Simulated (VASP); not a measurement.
Calculation: modified Becke-Johnson potential (mBJ), VASP's LDA PAW potentials (set 64) (plane waves; VASP 6.6.1).

Input for VASP

File POSCAR:
```
Si
1
    3.7136546887     0.0000000000     0.0000000000
    0.0000000000     3.7136546887     0.0000000000
    0.0000000000     0.0000000000     5.5183486931
Si
4
Direct
  0.0000000000   0.0000000000   0.0000000000
  0.5000000000   0.0000000000   0.2500000000
  0.5000000000   0.5000000000   0.5000000000
  0.0000000000   0.5000000000   0.7500000000
```

**KPOINTS_OPT**
```
k-points along high-symmetry lines
15
Line-mode
Reciprocal
  0.000000   0.000000   0.000000 ! GAMMA
  0.500000   0.500000   0.000000 ! S

  0.000000   0.000000   0.000000 ! GAMMA
  0.000000   0.000000   0.500000 ! Z

  0.000000   0.000000   0.000000 ! GAMMA
  0.500000   0.000000   0.000000 ! X

  0.000000   0.000000   0.000000 ! GAMMA
  0.000000   0.500000   0.000000 ! Y

  0.000000   0.000000   0.000000 ! GAMMA
  0.500000   0.000000   0.500000 ! U

  0.000000   0.000000   0.000000 ! GAMMA
  0.000000   0.500000   0.500000 ! T

  0.500000   0.500000   0.000000 ! S
  0.500000   0.500000   0.500000 ! R

  0.000000   0.000000   0.500000 ! Z
  0.500000   0.500000   0.500000 ! R
```

### INCAR
```
! general
SYSTEM =Si
PREC   =Accurate
ENCUT  =400
LREAL  =.FALSE.
LASPH  =.TRUE.

! electronic loop
EDIFF  =1E-6
NELM   =200
ALGO   =Normal
LMIXTAU=.TRUE.

! smearing
ISMEAR =0
SIGMA  =0.05

! functional
METAGGA=MBJ

! ions
ISIF   =0

! output
LWAVE  =.FALSE.
LCHARG =.FALSE.
LORBIT =11
```

**KPOINTS**
```
kpoints
0
gamma
6 6 4
0 0 0
```

POTCAR, in this order: Si (LDA.64 set). Program: vasp_std. Read from the step before: WAVECAR.

The run wrote:

File OSZICAR:
```
       N       E                     dE             d eps       ncg     rms          rms(c)
DAV:   1    -0.294711100214E+02   -0.29471E+02   -0.38649E+00   720   0.204E+01    0.379E+00
DAV:   2    -0.293438735817E+02    0.12724E+00   -0.56328E-01   736   0.643E+00    0.247E+00
DAV:   3    -0.288699558299E+02    0.47392E+00   -0.33649E-02   836   0.152E+00    0.121E+00
DAV:   4    -0.283559414847E+02    0.51401E+00   -0.66764E-02   732   0.187E+00    0.230E-01
DAV:   5    -0.283424269456E+02    0.13515E-01   -0.19095E-02   732   0.103E+00    0.288E-01
DAV:   6    -0.282314696334E+02    0.11096E+00   -0.82859E-03   736   0.679E-01    0.113E-01
DAV:   7    -0.282514338187E+02   -0.19964E-01   -0.16004E-02   728   0.914E-01    0.126E-01
DAV:   8    -0.281888939671E+02    0.62540E-01   -0.14202E-03   736   0.297E-01    0.299E-02
DAV:   9    -0.282004547925E+02   -0.11561E-01   -0.41886E-04   796   0.166E-01    0.186E-02
DAV:  10    -0.281919411473E+02    0.85136E-02   -0.43163E-05   764   0.469E-02    0.106E-02
DAV:  11    -0.281960201605E+02   -0.40790E-02   -0.32492E-05   744   0.404E-02    0.316E-03
DAV:  12    -0.281942984665E+02    0.17217E-02   -0.30562E-06   744   0.162E-02    0.323E-03
DAV:  13    -0.281950904484E+02   -0.79198E-03   -0.48755E-07   412   0.622E-03    0.143E-03
DAV:  14    -0.281950381738E+02    0.52275E-04   -0.21686E-07   392   0.435E-03    0.145E-03
DAV:  15    -0.281952986586E+02   -0.26048E-03   -0.64873E-08   396   0.249E-03    0.657E-04
DAV:  16    -0.281954253170E+02   -0.12666E-03   -0.32881E-08   388   0.173E-03    0.610E-04
DAV:  17    -0.281956179660E+02   -0.19265E-03   -0.39293E-09   376   0.702E-04    0.262E-04
DAV:  18    -0.281957122671E+02   -0.94301E-04   -0.35863E-09   372   0.530E-04    0.601E-05
DAV:  19    -0.281957553659E+02   -0.43099E-04   -0.62110E-10   372   0.244E-04    0.249E-05
DAV:  20    -0.281957776441E+02   -0.22278E-04   -0.27250E-10   372   0.171E-04    0.525E-05
DAV:  21    -0.281957751087E+02    0.25355E-05   -0.56132E-11   372   0.704E-05    0.512E-05
DAV:  22    -0.281957663587E+02    0.87500E-05   -0.13396E-11   372   0.385E-05    0.254E-05
DAV:  23    -0.281957605283E+02    0.58304E-05   -0.22218E-12   372   0.191E-05    0.109E-05
DAV:  24    -0.281957525819E+02    0.79464E-05   -0.23628E-12   372   0.171E-05    0.638E-06
DAV:  25    -0.281957539137E+02   -0.13318E-05   -0.19971E-12   372   0.163E-05    0.113E-06
DAV:  26    -0.281957534984E+02    0.41532E-06   -0.80113E-13   372   0.569E-06
   1 F= -.28195753E+02 E0= -.28195753E+02  d E =-.118282E-13
       N       E                     dE             ncg
       N       E                     dE             ncg
       N       E                     dE             ncg
       N       E                     dE             ncg
```

OUTCAR:
```
------------------------ aborting loop because EDIFF is reached ----------------------------------------
  volume of cell :       76.10
      direct lattice vectors                 reciprocal lattice vectors
     3.713654689  0.000000000  0.000000000     0.269276517  0.000000000  0.000000000
     0.000000000  3.713654689  0.000000000     0.000000000  0.269276517  0.000000000
     0.000000000  0.000000000  5.518348693     0.000000000  0.000000000  0.181213630
 POSITION                                       TOTAL-FORCE (eV/Angst)
 -----------------------------------------------------------------------------------
      0.00000      0.00000      0.00000         0.000000      0.000000     -0.000000
      1.85683      0.00000      1.37959         0.000000     -0.000000     -0.000000
      1.85683      1.85683      2.75917        -0.000000     -0.000000      0.000000
      0.00000      1.85683      4.13876        -0.000000     -0.000000     -0.000000
 -----------------------------------------------------------------------------------
    total drift:                               -0.000000      0.000000     -0.000000
  FREE ENERGIE OF THE ION-ELECTRON SYSTEM (eV)
  ---------------------------------------------------
  free  energy   TOTEN  =       -28.1957534984 eV

  energy  without entropy=      -28.1957534984  energy(sigma->0) =      -28.19575350

     CMBJ =    1.0000

     CMBJA=   -0.0120

     CMBJB=    1.0230

     CMBJE=    0.5000

    CMBJ =    1.1333

 total charge

# of ion       s       p       d       tot
------------------------------------------
    1        0.677   0.968   0.000   1.645
    2        0.677   0.968   0.000   1.645
    3        0.677   0.968   0.000   1.645
    4        0.677   0.968   0.000   1.645
--------------------------------------------------
tot          2.708   3.873   0.000   6.581
```
(Selected blocks of OUTCAR.)

**OUTCAR**
```
 val. band max:        6.1390810297   @ k =   0.0000   0.0000   0.0000

 cond. band min:       7.1800853612   @ k =   0.3333   0.3333   0.0000


 Fermi energy:         6.3851680247

 k-point     1 :       0.0000    0.0000    0.0000
  band No.  band energies     occupation
      1      -6.1217      2.00000
      2      -2.0229      2.00000
      3      -2.0229      2.00000
      4       3.4251      2.00000
      5       3.4251      2.00000
      6       5.7243      2.00000
      7       6.1391      2.00000
      8       6.1391      2.00000
      9       7.5874      0.00000
     10       7.5874      0.00000
     11       9.1845      0.00000
     12       9.1845      0.00000

 k-point     2 :       0.1667    0.0000    0.0000
  band No.  band energies     occupation
      1      -5.8632      2.00000
      2      -2.1017      2.00000
      3      -1.7419      2.00000
      4       2.3070      2.00000
      5       3.6276      2.00000
      6       4.5807      2.00000
      7       4.9857      2.00000
      8       6.0570      2.00000
      9       7.8283      0.00000
     10       9.3767      0.00000
     11       9.4592      0.00000
     12       9.5400      0.00000

 k-point     3 :       0.3333    0.0000    0.0000
  band No.  band energies     occupation
      1      -5.1092      2.00000
      2      -2.7237      2.00000
      3      -0.9037      2.00000
      4       1.5177      2.00000
      5       2.3515      2.00000
      6       3.4803      2.00000
      7       4.1953      2.00000
      8       5.6934      2.00000
      9       8.5165      0.00000
     10      10.1171      0.00000
     11      10.1558      0.00000
     12      10.2799      0.00000

 k-point     4 :       0.5000    0.0000    0.0000
  band No.  band energies     occupation
      1      -3.9539      2.00000
      2      -3.9539      2.00000
      3       0.4749      2.00000
      4       0.4749      2.00000
      5       2.1203      2.00000
      6       2.1203      2.00000
...
```

mBJ is a potential without an energy functional, so only the levels count. The band edges printed above are those of the 6×6×4 mesh, which misses the conduction band's minimum: on the line from Γ to S it lies at 7.02 eV, which makes the gap 0.88 eV. The cell holds two primitive cells, so its bands are folded, and the lowest empty level at Γ doesn't give the primitive cell's direct gap there.

The compound is Si in the diamond structure. This cell is a film held at an in-plane strain of -3 % and -3 %.
